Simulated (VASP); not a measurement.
Given:

```
CELL_PARAMETERS angstrom
      0.00000     3.17997     3.13227
      3.13227     0.00000     3.13227
      3.13227     3.17997     0.00000
ATOMIC_POSITIONS crystal
  Mg 0.25000 0.25000 0.25000
  Mg 0.75000 0.75000 0.75000
  Si 0.00000 0.00000 0.00000
```

Level of theory: PBE GGA, VASP's PBE PAW potentials (set 64) (plane waves; VASP). Numerical set-up: 480 eV cut-off, 6×6×6 Γ-centred mesh, Gaussian smearing of 0.050 eV, potentials Mg Si.

Task: Give the stress tensor in GPa (positive for a compressed cell).

Result: 
```
2.23  0.00  0.00
0.00  0.76  0.00
0.00  0.00  2.23
```
The pressure is its mean diagonal, 1.74 GPa.

The compound is Mg2Si in the antifluorite structure. This cell was strained or had an atom moved on purpose.
